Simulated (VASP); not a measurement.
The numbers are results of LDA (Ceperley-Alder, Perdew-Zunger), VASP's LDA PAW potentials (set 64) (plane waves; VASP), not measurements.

Input for VASP

KPOINTS:
```
K-points
0
G
  6 6 4
0 0 0
```

**POSCAR**
```
CdI2
1.0
  2.0080155543  -3.4779854421   0.0000000000
  2.0080155543   3.4779854421   0.0000000000
  0.0000000000   0.0000000000   6.2473546978
Cd I
1 2
direct
  0.0000000000   0.0000000000   0.0000000000
  0.3333330000   0.6666670000   0.2732542431
  0.6666670000   0.3333330000   0.7267457569
```

INCAR:
```
ALGO  =  Normal
EDIFF  =  1E-6
EDIFFG  =  -0.02
ENCUT  =  500
IBRION  =  2
ISIF  =  3
ISMEAR  =  0
LASPH  =  .TRUE.
LCHARG  =  .FALSE.
LMAXMIX  =  4
LREAL  =  .FALSE.
LWAVE  =  .FALSE.
NELM  =  100
NSW  =  40
PREC  =  Accurate
PSTRESS  =  50
SIGMA  =  0.05
SYSTEM  =  CdI2
```

POTCAR, in this order: Cd I (LDA.64 set). Program: vasp_std.

Output of the run:

**OUTCAR**
```
 ion  position               nearest neighbor table
   1  0.000  0.000  0.000-   2 2.88   3 2.88   3 2.88   2 2.88   3 2.88   2 2.88
   2  0.333  0.667  0.273-   1 2.88   1 2.88   1 2.88
   3  0.667  0.333  0.727-   1 2.88   1 2.88   1 2.88
  LATTYP: Found a hexagonal cell.
 ALAT       =     4.0160315240
 C/A-ratio  =     1.5556039987
 Subroutine PRICEL returns:
 Original cell was already a primitive cell.
 Subroutine GETGRP returns: Found 12 space group operations
The static configuration has the point symmetry D_3d.
The dynamic configuration has the point symmetry D_3d.
 Subroutine INISYM returns: Found 12 space group operations
 Subroutine IBZKPT returns following result:
 Found     24 irreducible k-points:

 Following reciprocal coordinates:
            Coordinates               Weight
  0.000000  0.000000  0.000000      1.000000
  0.166667  0.000000  0.000000      6.000000
  0.333333 -0.000000  0.000000      6.000000
  0.500000  0.000000  0.000000      3.000000
  0.166667  0.166667  0.000000      6.000000
  0.333333  0.166667  0.000000     12.000000
  0.333333  0.333333  0.000000      2.000000
  0.000000  0.000000  0.250000      2.000000
  0.166667  0.000000  0.250000      6.000000
  0.000000  0.166667  0.250000      6.000000
  0.333333 -0.000000  0.250000      6.000000
 -0.000000  0.333333  0.250000      6.000000
  0.500000  0.000000  0.250000      6.000000
  0.166667  0.166667  0.250000     12.000000
  0.333333  0.166667  0.250000     12.000000
 -0.166667  0.500000  0.250000     12.000000
  0.333333  0.333333  0.250000      4.000000
  0.000000  0.000000  0.500000      1.000000
  0.166667  0.000000  0.500000      6.000000
  0.333333 -0.000000  0.500000      6.000000
  0.500000  0.000000  0.500000      3.000000
  0.166667  0.166667  0.500000      6.000000
...
```

OSZICAR:
```
       N       E                     dE             d eps       ncg     rms          rms(c)
DAV:   1     0.159019874335E+03    0.15902E+03   -0.11781E+04   816   0.130E+03
DAV:   2     0.140731106655E+01   -0.15761E+03   -0.15376E+03   972   0.288E+02
DAV:   3    -0.716696635179E+01   -0.85743E+01   -0.85579E+01   987   0.677E+01
DAV:   4    -0.728037373334E+01   -0.11341E+00   -0.11338E+00  1196   0.706E+00
DAV:   5    -0.728121591186E+01   -0.84218E-03   -0.84215E-03  1037   0.514E-01    0.975E+00
DAV:   6    -0.703085674801E+01    0.25036E+00   -0.61180E-01   904   0.978E+00    0.734E+00
DAV:   7    -0.701043148876E+01    0.20425E-01   -0.26377E-01   935   0.368E+00    0.149E+00
DAV:   8    -0.700563348540E+01    0.47980E-02   -0.45115E-02   867   0.265E+00    0.530E-01
DAV:   9    -0.700539947613E+01    0.23401E-03   -0.33265E-03   941   0.606E-01    0.173E-01
DAV:  10    -0.700539088196E+01    0.85942E-05   -0.17662E-04   976   0.111E-01    0.428E-02
DAV:  11    -0.700539165027E+01   -0.76831E-06   -0.64815E-06   982   0.204E-02
   1 F= -.42821862E+01 E0= -.42821862E+01  d E =-.428219E+01
```

OUTCAR:
```
------------------------ aborting loop because EDIFF is reached ----------------------------------------
  FORCE on cell =-STRESS in cart. coord.  units (eV):
  Direction    XX          YY          ZZ          XY          YZ          ZX
  --------------------------------------------------------------------------------------
  Total        2.7248536      2.7248543      2.7173710      0.0000000      0.0000000      0.0000000
  in kB       50.0302604     50.0302742     49.8928749      0.0000000      0.0000000      0.0000000
  external PRESSURE =      -0.0155302 kB  Pullay stress =      50.0000000 kB
  volume of cell :       87.26
      direct lattice vectors                 reciprocal lattice vectors
     2.008015554 -3.477985442  0.000000000     0.249002055 -0.143761384  0.000000000
     2.008015554  3.477985442  0.000000000     0.249002055  0.143761384  0.000000000
     0.000000000  0.000000000  6.247354698     0.000000000  0.000000000  0.160067748
  FREE ENERGIE OF THE ION-ELECTRON SYSTEM (eV)
  ---------------------------------------------------
  free  energy   TOTEN  =        -7.0053916503 eV

  energy  without entropy=       -7.0053916503  energy(sigma->0) =       -7.00539165
  enthalpy is  TOTEN    =        -4.2821861598 eV   P V=        2.7232054905

 reached required accuracy - stopping structural energy minimisation
```
(Selected blocks of OUTCAR.)

The compound is CdI2 in the 1T layered structure. It was relaxed first under an external pressure of 5 GPa.
